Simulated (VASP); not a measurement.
Level of theory: PBEsol GGA, VASP's PBE PAW potentials (set 64) (plane waves; VASP).

VASP input:

File POSCAR:
```
Al2CdS4
1.0
 -2.7389580000   2.7389580000   4.9843490000
  2.7389580000  -2.7389580000   4.9843490000
  2.7389580000   2.7389580000  -4.9843490000
Al Cd S
2 1 4
Direct
  0.7500000000   0.2500000000   0.5000000000
  0.5000000000   0.5000000000   0.0000000000
  0.0000000000   0.0000000000   0.0000000000
  0.6011000000   0.1455900000   0.0151900000
  0.8544100000   0.8696000000   0.4555100000
  0.1304000000   0.5859100000   0.9848100000
  0.4140900000   0.3989000000   0.5444900000
```

KPOINTS:
```
Regular mesh
0
G
  6 6 6
0 0 0
```

### INCAR
```
SYSTEM = Al2CdS4
PREC = Accurate
ENCUT = 300
EDIFF = 1E-6
NELM = 100
ALGO = Normal
LREAL = .FALSE.
LASPH = .TRUE.
ISMEAR = 0
SIGMA = 0.01
GGA = PS
LMAXMIX = 4
LWAVE = .FALSE.
LCHARG = .FALSE.
ISIF = 2
```

POTCAR, in this order: Al Cd S (PBE.64 set). Program: vasp_std.

The run wrote:

OSZICAR:
```
       N       E                     dE             d eps       ncg     rms          rms(c)
DAV:   1     0.179785555568E+03    0.17979E+03   -0.14099E+04  1800   0.940E+02
DAV:   2    -0.233330566611E+02   -0.20312E+03   -0.19958E+03  2272   0.236E+02
DAV:   3    -0.351098843275E+02   -0.11777E+02   -0.11756E+02  2161   0.629E+01
DAV:   4    -0.352768185054E+02   -0.16693E+00   -0.16682E+00  2392   0.791E+00
DAV:   5    -0.352802691508E+02   -0.34506E-02   -0.34498E-02  2280   0.109E+00    0.135E+01
DAV:   6    -0.336238128043E+02    0.16565E+01   -0.34964E+00  2514   0.235E+01    0.105E+01
DAV:   7    -0.335079985195E+02    0.11581E+00   -0.21922E+00  2365   0.837E+00    0.489E+00
DAV:   8    -0.334976971627E+02    0.10301E-01   -0.36653E-01  2111   0.610E+00    0.130E+00
DAV:   9    -0.334919916463E+02    0.57055E-02   -0.61824E-02  2167   0.305E+00    0.318E-01
DAV:  10    -0.334913920110E+02    0.59964E-03   -0.45906E-03  2296   0.529E-01    0.181E-01
DAV:  11    -0.334913363387E+02    0.55672E-04   -0.11860E-03  2303   0.256E-01    0.913E-02
DAV:  12    -0.334913430803E+02   -0.67416E-05   -0.12360E-04  2213   0.810E-02    0.420E-02
DAV:  13    -0.334913574081E+02   -0.14328E-04   -0.37932E-05  2213   0.347E-02    0.263E-02
DAV:  14    -0.334913535442E+02    0.38639E-05   -0.10505E-05  2262   0.254E-02    0.151E-02
DAV:  15    -0.334913537778E+02   -0.23368E-06   -0.52024E-06  2143   0.127E-02
   1 F= -.33491354E+02 E0= -.33491354E+02  d E =-.254549E-11
```

OUTCAR:
```
------------------------ aborting loop because EDIFF is reached ----------------------------------------
  FORCE on cell =-STRESS in cart. coord.  units (eV):
  Direction    XX          YY          ZZ          XY          YZ          ZX
  --------------------------------------------------------------------------------------
  Total        3.9415579      3.9415579      3.6954831      0.0000002      0.0000000      0.0000000
  in kB       42.2220502     42.2220502     39.5860912      0.0000019      0.0000000      0.0000000
  external PRESSURE =      41.3433972 kB  Pullay stress =       0.0000000 kB
  volume of cell :      149.57
      direct lattice vectors                 reciprocal lattice vectors
    -2.738958000  2.738958000  4.984349000     0.000000000  0.182551175  0.100314003
     2.738958000 -2.738958000  4.984349000     0.182551175  0.000000000  0.100314003
     2.738958000  2.738958000 -4.984349000     0.182551175  0.182551175  0.000000000
 POSITION                                       TOTAL-FORCE (eV/Angst)
 -----------------------------------------------------------------------------------
      0.00000      2.73896      2.49217         0.000000      0.000000      0.000000
      0.00000      0.00000      4.98435         0.000000      0.000000      0.000000
      0.00000      0.00000      0.00000         0.000000      0.000000      0.000000
     -1.20602      1.28923      3.64605        -0.530811     -0.179807     -0.182545
      1.28923      1.20602      6.32265        -0.179807      0.530811      0.182545
      3.94498      1.44973     -1.33830         0.530811      0.179807     -0.182545
      1.44973      1.53294      1.33830         0.179807     -0.530811      0.182545
 -----------------------------------------------------------------------------------
    total drift:                               -0.000007     -0.000007     -0.000006
  FREE ENERGIE OF THE ION-ELECTRON SYSTEM (eV)
  ---------------------------------------------------
  free  energy   TOTEN  =       -33.4913537778 eV

  energy  without entropy=      -33.4913537778  energy(sigma->0) =      -33.49135378
```
(Selected blocks of OUTCAR.)

**OUTCAR**
```
 val. band max:        2.5211149522   @ k =  -0.3333   0.3333   0.1667

 cond. band min:       5.5291962558   @ k =   0.0000   0.0000   0.0000


 Fermi energy:         2.5631199424

 k-point     1 :       0.0000    0.0000    0.0000
  band No.  band energies     occupation
      1     -10.3039      2.00000
      2      -8.7687      2.00000
      3      -8.7687      2.00000
      4      -8.6638      2.00000
      5      -4.5544      2.00000
      6      -4.5422      2.00000
      7      -4.4661      2.00000
      8      -4.4661      2.00000
      9      -4.4650      2.00000
     10      -2.8515      2.00000
     11      -1.4328      2.00000
     12      -0.6983      2.00000
     13      -0.6473      2.00000
     14      -0.6473      2.00000
     15       0.2724      2.00000
     16       0.3415      2.00000
     17       1.2463      2.00000
     18       1.2463      2.00000
     19       2.4358      2.00000
     20       2.4358      2.00000
     21       2.4542      2.00000
     22       5.5292      0.00000
     23       5.8899      0.00000
     24       7.4312      0.00000
     25       8.7044      0.00000

 k-point     2 :       0.1667    0.0000   -0.0000
  band No.  band energies     occupation
      1     -10.2151      2.00000
      2      -8.8455      2.00000
      3      -8.7947      2.00000
      4      -8.6955      2.00000
      5      -4.5847      2.00000
      6      -4.5266      2.00000
      7      -4.4989      2.00000
      8      -4.4800      2.00000
      9      -4.4454      2.00000
     10      -2.7727      2.00000
     11      -1.5826      2.00000
     12      -0.8690      2.00000
     13      -0.5430      2.00000
     14      -0.2389      2.00000
     15       0.2051      2.00000
     16       0.5026      2.00000
     17       1.1826      2.00000
     18       1.4217      2.00000
     19       1.8955      2.00000
     20       2.3105      2.00000
     21       2.4420      2.00000
     22       6.0840      0.00000
     23       6.3069      0.00000
...
```

At this cut-off the stress carries a Pulay error, which pulls relaxed volumes low.

The structure comes from a computed database's Al2CdS4 entry (I-4); how it stands against other phases isn't given here. The cell was not relaxed at this level, and its volume differs by -5.9 % from the start's.
